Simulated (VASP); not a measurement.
Calculation: vdW-DF-cx, VASP's PBE PAW potentials (set 64) (plane waves; VASP).

Input for VASP

### POSCAR
```
TlBr
1.0
  3.9305820969   0.0000000000   0.0000000000
  0.0000000000   3.9305820969   0.0000000000
  0.0000000000   0.0000000000   3.9305820969
Tl Br
1 1
Cart
  0.0000000000   0.0000000000   0.0000000000
  1.9652910484   1.9652910484   1.9652910484
```

### KPOINTS
```
k-points along high-symmetry lines
15
Line-mode
Reciprocal
  0.000000   0.000000   0.000000 ! GAMMA
  0.000000   0.500000   0.000000 ! X

  0.000000   0.500000   0.000000 ! X
  0.500000   0.500000   0.000000 ! M

  0.500000   0.500000   0.000000 ! M
  0.000000   0.000000   0.000000 ! GAMMA

  0.000000   0.000000   0.000000 ! GAMMA
  0.500000   0.500000   0.500000 ! R

  0.500000   0.500000   0.500000 ! R
  0.000000   0.500000   0.000000 ! X

  0.500000   0.500000   0.500000 ! R
  0.500000   0.500000   0.000000 ! M
```

INCAR:
```
# general
SYSTEM  =TlBr
PREC    =Accurate
ENCUT   =520
LREAL   =.FALSE.
LASPH   =.TRUE.
ICHARG  =11

# electronic loop
EDIFF   =1E-7
NELM    =100
ALGO    =Normal
LMAXMIX =4

# smearing
ISMEAR  =0
SIGMA   =0.05

# functional
GGA     =CX
LUSE_VDW=.TRUE.
AGGAC   =0.0

# output
LWAVE   =.FALSE.
LCHARG  =.FALSE.
LORBIT  =11
```

POTCAR, in this order: Tl_d Br (PBE.64 set). Program: vasp_std. Read from the step before: CHGCAR.

Output of the run:

**OSZICAR**
```
       N       E                     dE             d eps       ncg     rms          rms(c)
DAV:   1     0.101334606959E+03    0.10133E+03   -0.10102E+04  2576   0.125E+03
DAV:   2     0.299048195206E+01   -0.98344E+02   -0.95233E+02  3156   0.250E+02
DAV:   3    -0.595887782888E+00   -0.35864E+01   -0.35823E+01  2760   0.424E+01
DAV:   4    -0.616171839444E+00   -0.20284E-01   -0.20283E-01  3012   0.382E+00
DAV:   5    -0.616361333486E+00   -0.18949E-03   -0.18949E-03  2862   0.368E-01
DAV:   6    -0.616365076479E+00   -0.37430E-05   -0.37430E-05  2982   0.492E-02
DAV:   7    -0.616365168504E+00   -0.92025E-07   -0.92038E-07  2958   0.733E-03
   1 F= -.61636517E+00 E0= -.61636517E+00  d E =-.120736E-14
```

**OUTCAR**
```
 val. band max:        2.6739942763   @ k =   0.0000   0.5000   0.0000

 cond. band min:       4.4045592550   @ k =   0.0000   0.5000   0.0000



 k-point     1 :       0.0000    0.0000    0.0000
  band No.  band energies     occupation
      1     -11.2666      2.00000
      2      -7.4712      2.00000
      3      -7.4712      2.00000
      4      -7.2713      2.00000
      5      -7.2713      2.00000
      6      -7.2713      2.00000
      7      -2.1216      2.00000
      8       1.2246      2.00000
      9       1.2246      2.00000
     10       1.2246      2.00000
     11       9.5878      0.00000
     12       9.5878      0.00000
     13       9.9782      0.00000
     14       9.9782      0.00000

 k-point     2 :       0.0000    0.0357    0.0000
  band No.  band energies     occupation
      1     -11.2634      2.00000
      2      -7.4710      2.00000
      3      -7.4693      2.00000
      4      -7.2722      2.00000
      5      -7.2722      2.00000
      6      -7.2712      2.00000
      7      -2.1352      2.00000
      8       1.2308      2.00000
      9       1.2308      2.00000
     10       1.2325      2.00000
     11       9.4241      0.00000
     12       9.5956      0.00000
     13       9.9573      0.00000
     14       9.9573      0.00000

 k-point     3 :       0.0000    0.0714    0.0000
  band No.  band energies     occupation
      1     -11.2541      2.00000
      2      -7.4706      2.00000
      3      -7.4638      2.00000
      4      -7.2748      2.00000
      5      -7.2748      2.00000
      6      -7.2710      2.00000
      7      -2.1751      2.00000
      8       1.2490      2.00000
      9       1.2490      2.00000
     10       1.2563      2.00000
     11       9.0907      0.00000
     12       9.6189      0.00000
     13       9.8960      0.00000
     14       9.8960      0.00000

 k-point     4 :       0.0000    0.1071    0.0000
  band No.  band energies     occupation
      1     -11.2389      2.00000
...
```

The density is held fixed in this step, so its total energy and stress have no physical meaning. Unless said otherwise, spin-orbit coupling is left out, though it shifts the bands of the heavy elements here.

The compound is TlBr in the CsCl type structure. It was relaxed first.
